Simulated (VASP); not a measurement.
Level of theory: PBE GGA, VASP's PBE PAW potentials (set 64) (plane waves; VASP).

VASP input:

**POSCAR**
```
Hg4Te4
1.0
  6.6519102334   0.0000000000   0.0000000000
  0.0000000000   6.6519102334   0.0000000000
  0.0000000000   0.0000000000   6.6519102334
Hg Te
4 4
Direct
  0.0000000000   0.0000000000   0.0000000000
  0.5000000000   0.5000000000   0.0000000000
  0.5000000000   0.0000000000   0.5000000000
  0.0000000000   0.5000000000   0.5000000000
  0.2500000000   0.2500000000   0.2500000000
  0.7500000000   0.7500000000   0.2500000000
  0.7500000000   0.2500000000   0.7500000000
  0.2500000000   0.7500000000   0.7500000000
```

### KPOINTS
```
Automatic mesh
0
Gamma
4 4 4
0 0 0
```

**INCAR**
```
! general
SYSTEM =Hg4Te4
PREC   =Accurate
ENCUT  =400
LREAL  =F
LASPH  =T

! electronic loop
EDIFF  =1E-6
NELM   =100
ALGO   =Normal
LMAXMIX=6

! smearing
ISMEAR =1
SIGMA  =0.1

! functional
GGA    =PE

! ions
IBRION =2
NSW    =60
ISIF   =3
EDIFFG =-0.02

! output
LWAVE  =F
LCHARG =F
```

POTCAR, in this order: Hg Te (PBE.64 set). Program: vasp_std.

Output

**OUTCAR**
```
 ion  position               nearest neighbor table
   1  0.000  0.000  0.000-   5 2.88   6 2.88   7 2.88   8 2.88
   2  0.500  0.500  0.000-   5 2.88   6 2.88   7 2.88   8 2.88
   3  0.500  0.000  0.500-   5 2.88   6 2.88   7 2.88   8 2.88
   4  0.000  0.500  0.500-   5 2.88   6 2.88   7 2.88   8 2.88
   5  0.250  0.250  0.250-   1 2.88   2 2.88   3 2.88   4 2.88
   6  0.750  0.750  0.250-   1 2.88   2 2.88   3 2.88   4 2.88
   7  0.750  0.250  0.750-   1 2.88   2 2.88   3 2.88   4 2.88
   8  0.250  0.750  0.750-   1 2.88   2 2.88   3 2.88   4 2.88
  LATTYP: Found a simple cubic cell.
 ALAT       =     6.6519102334
 Subroutine PRICEL returns following result:
  LATTYP: Found a face centered cubic cell.
 ALAT       =     6.6519102334
 Subroutine GETGRP returns: Found 24 space group operations
The static configuration has the point symmetry T_d .
The dynamic configuration has the point symmetry T_d .
 Subroutine INISYM returns: Found 24 space group operations
 Subroutine IBZKPT returns following result:
 Found     10 irreducible k-points:

 Following reciprocal coordinates:
            Coordinates               Weight
  0.000000  0.000000  0.000000      1.000000
  0.250000  0.000000  0.000000      6.000000
  0.500000  0.000000  0.000000      3.000000
  0.250000  0.250000  0.000000     12.000000
  0.500000  0.250000  0.000000     12.000000
  0.500000  0.500000  0.000000      3.000000
  0.250000  0.250000  0.250000      8.000000
  0.500000  0.250000  0.250000     12.000000
  0.500000  0.500000  0.250000      6.000000
  0.500000  0.500000  0.500000      1.000000
   k-points           NKPTS =     10   k-points in BZ     NKDIM =     10   number of bands    NBANDS=     43
   number of dos      NEDOS =    301   number of ions     NIONS =      8
   total plane-waves  NPLWV = 110592
   dimension x,y,z NGX =    48 NGY =   48 NGZ =   48
   dimension x,y,z NGXF=    96 NGYF=   96 NGZF=   96
   ions per type =               4   4
   PREC   = accura    normal or accurate (medium, high low for compatibility)
   ISTART =      0    job   : 0-new  1-cont  2-samecut
   ICHARG =      2    charge: 1-file 2-atom 10-const
   ISPIN  =      1    spin polarized calculation?
   LNONCOLLINEAR =      F non collinear calculations
   LSORBIT =      F    spin-orbit coupling
   INIWAV =      1    electr: 0-lowe 1-rand  2-diag
   ENCUT  =  400.0 eV  29.40 Ry    5.42 a.u.  10.85 10.85 10.85*2*pi/ulx,y,z
   NELM   =    100;   NELMIN=  2; NELMDL= -5     # of ELM steps
   EDIFF  = 0.1E-05   stopping-criterion for ELM
   LREAL  =      F    real-space projection
   NLSPLINE    = F    spline interpolate recip. space projectors
   LMAXMIX     =    6 max onsite mixed and CHGCAR
   VOSKOWN=      0    Vosko Wilk Nusair interpolation
   EDIFFG = -.2E-01   stopping-criterion for IOM
   NSW    =     60    number of steps for IOM
   NBLOCK =      1;   KBLOCK =     60    inner block; outer block
   IBRION =      2    ionic relax: 0-MD 1-quasi-New 2-CG
   NFREE  =      1    steps in history (QN), initial steepest desc. (CG)
   ISIF   =      3    stress and relaxation
   ISYM   =      2    0-nonsym 1-usesym 2-fastsym
   TEIN   =    0.0    initial temperature
   TEBEG  =    0.0;   TEEND  =   0.0 temperature during run
   SMASS  =  -3.00    Nose mass-parameter (am)
   PSTRESS=    0.0 pullay stress
   NELECT =      72.0000    total number of electrons
   EFERMI =   0.00;   METHOD = LEGACY
   ISMEAR =     1;   SIGMA  =   0.10  broadening in eV -4-tet -1-fermi 0-gaus
   IALGO  =     38    algorithm
   LDIAG  =      T    sub-space diagonalisation (order eigenvalues)
   IMIX   =      4    mixing-type and parameters
     AMIX     =   0.40;   BMIX     =  1.00
     AMIX_MAG =   1.60;   BMIX_MAG =  1.00
     AMIN     =   0.10
   GGA     = PE    functional components
   VOSKOWN =     0    Vosko Wilk Nusair interpolation
...
```

### OSZICAR
```
       N       E                     dE             d eps       ncg     rms          rms(c)
DAV:   1     0.425272715958E+03    0.42527E+03   -0.27080E+04   860   0.117E+03
DAV:   2     0.105041363116E+02   -0.41477E+03   -0.40574E+03   979   0.291E+02
DAV:   3    -0.150018337266E+02   -0.25506E+02   -0.25296E+02  1004   0.709E+01
DAV:   4    -0.153999360857E+02   -0.39810E+00   -0.39770E+00  1039   0.820E+00
DAV:   5    -0.154048435018E+02   -0.49074E-02   -0.49066E-02   972   0.102E+00    0.131E+01
DAV:   6    -0.146121730872E+02    0.79267E+00   -0.22130E+00   942   0.117E+01    0.104E+01
DAV:   7    -0.146084144597E+02    0.37586E-02   -0.75396E-01   896   0.349E+00    0.390E+00
DAV:   8    -0.146013497681E+02    0.70647E-02   -0.81801E-02   890   0.210E+00    0.116E+00
DAV:   9    -0.146018451856E+02   -0.49542E-03   -0.85415E-03   908   0.699E-01    0.367E-01
DAV:  10    -0.146017595602E+02    0.85625E-04   -0.10193E-03   956   0.216E-01    0.923E-02
DAV:  11    -0.146018107808E+02   -0.51221E-04   -0.60430E-04   920   0.147E-01    0.639E-02
DAV:  12    -0.146017998470E+02    0.10934E-04   -0.72434E-05   895   0.594E-02    0.490E-02
DAV:  13    -0.146018006177E+02   -0.77073E-06   -0.57943E-05   905   0.362E-02    0.433E-02
DAV:  14    -0.146018000922E+02    0.52548E-06   -0.12328E-05   866   0.206E-02    0.205E-02
DAV:  15    -0.146018006015E+02   -0.50926E-06   -0.11468E-06   525   0.360E-03
   1 F= -.14601801E+02 E0= -.14601502E+02  d E =-.146018E+02
```

**OUTCAR**
```
------------------------ aborting loop because EDIFF is reached ----------------------------------------
  FORCE on cell =-STRESS in cart. coord.  units (eV):
  Direction    XX          YY          ZZ          XY          YZ          ZX
  --------------------------------------------------------------------------------------
  Total        0.0542384      0.0542384      0.0542384      0.0000000     -0.0000000      0.0000000
  in kB        0.2952421      0.2952421      0.2952421      0.0000000     -0.0000000      0.0000000
  external PRESSURE =       0.2952421 kB  Pullay stress =       0.0000000 kB
  volume of cell :      294.33
      direct lattice vectors                 reciprocal lattice vectors
     6.651910233  0.000000000  0.000000000     0.150332756  0.000000000  0.000000000
     0.000000000  6.651910233  0.000000000     0.000000000  0.150332756  0.000000000
     0.000000000  0.000000000  6.651910233     0.000000000  0.000000000  0.150332756
 POSITION                                       TOTAL-FORCE (eV/Angst)
 -----------------------------------------------------------------------------------
      0.00000      0.00000      0.00000         0.000000     -0.000000     -0.000000
      3.32596      3.32596      0.00000         0.000000     -0.000000      0.000000
      3.32596      0.00000      3.32596        -0.000000     -0.000000     -0.000000
      0.00000      3.32596      3.32596         0.000000      0.000000     -0.000000
      1.66298      1.66298      1.66298        -0.000000      0.000000     -0.000000
      4.98893      4.98893      1.66298        -0.000000      0.000000      0.000000
      4.98893      1.66298      4.98893        -0.000000      0.000000      0.000000
      1.66298      4.98893      4.98893         0.000000     -0.000000      0.000000
 -----------------------------------------------------------------------------------
    total drift:                                0.000000     -0.000000     -0.000000
  FREE ENERGIE OF THE ION-ELECTRON SYSTEM (eV)
  ---------------------------------------------------
  free  energy   TOTEN  =       -14.6018006015 eV

  energy  without entropy=      -14.6009038042  energy(sigma->0) =      -14.60150167

 reached required accuracy - stopping structural energy minimisation
```
(Selected blocks of OUTCAR.)

The cell is a supercell.
